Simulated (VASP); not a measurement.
Level of theory: LDA (Ceperley-Alder, Perdew-Zunger), VASP's LDA PAW potentials (set 64) (plane waves; VASP 6.6.1).

VASP ran on this input.

**KPOINTS**
```
Automatic mesh
0
Gamma
15 15 15
0 0 0
```

**INCAR**
```
! general
SYSTEM =Mo
PREC   =Accurate
ENCUT  =400
LREAL  =.False.
LASPH  =.True.

! electronic loop
EDIFF  =1E-6
NELM   =100
ALGO   =Normal
LMAXMIX=4

! smearing
ISMEAR =1
SIGMA  =0.1

! ions
IBRION =2
NSW    =60
ISIF   =3
EDIFFG =-0.01

! output
LWAVE  =.False.
LCHARG =.False.
```

### POSCAR
```
Mo
1
   -1.5575272177     1.5575272177     1.5575272177
    1.5575272177    -1.5575272177     1.5575272177
    1.5575272177     1.5575272177    -1.5575272177
Mo
1
Direct
  0.0000000000   0.0000000000   0.0000000000
```

POTCAR, in this order: Mo_sv (LDA.64 set). Program: vasp_std.

Question: What will the output report for the number of irreducible k-points (NKPTS), largest plane-wave count, number of space-group operations, FFT grid (NGX, NGY, NGZ)?

Answer: 
```yaml
number of irreducible k-points (NKPTS): 120
largest_plane_wave_count: 285
number_of_space_group_operations: 48
FFT grid (NGX, NGY, NGZ): 18 × 18 × 18
```

The compound is Mo in the bcc structure. This run relaxes it. Symmetry was kept, so distortions that lower it aren't found. The start is the result of an earlier pass.
